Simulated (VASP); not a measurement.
A convergence study with VASP on Au (space group Fm-3m): a few settings are varied, all else stays as given below, so the limit is that of these other settings.

```
CELL_PARAMETERS angstrom
      0.00000     2.03388     2.03388
      2.03388     0.00000     2.03388
      2.03388     2.03388     0.00000
ATOMIC_POSITIONS crystal
  Au 0.00000 0.00000 0.00000
```

Computed with PBEsol GGA, VASP's PBE PAW potentials (set 64) (plane waves; VASP). The last row used: 300 eV cut-off, 22×22×22 Γ-centred mesh shifted by (0.5, 0.5, 0.5), Fermi-Dirac smearing of 0.10 eV, potentials Au.

```tsv
setting	E (eV/atom)	pressure (GPa)	irreducible k-points
2×2×2 mesh	-3.2548	8.57	2
3×3×3 mesh	-3.9031	0.53	6
4×4×4 mesh	-3.8653	3.00	10
5×5×5 mesh	-3.9238	1.13	19
6×6×6 mesh	-3.9154	1.09	28
7×7×7 mesh	-3.9287	1.29	44
8×8×8 mesh	-3.9317	0.90	60
9×9×9 mesh	-3.9290	1.19	85
10×10×10 mesh	-3.9322	1.03	110
11×11×11 mesh	-3.9300	1.01	146
12×12×12 mesh	-3.9310	1.08	182
13×13×13 mesh	(withheld)	1.02	231
15×15×15 mesh	(withheld)	1.03	344
16×16×16 mesh	-3.9306	1.02	408
18×18×18 mesh	-3.9307	1.02	570
20×20×20 mesh	-3.9306	1.03	770
22×22×22 mesh	-3.9305	1.04	1012
```

### Question
Some entries are withheld; supply them.

### Answer

- 13×13×13 mesh, E (eV/atom): -3.9314
- 15×15×15 mesh, E (eV/atom): -3.9313

Left out are rungs that failed or repeat a setting and relaxations that didn't move; long series are thinned to 24 rows.

The structure is a typed Au crystal (space group no. 225). The cell was not relaxed at this level.
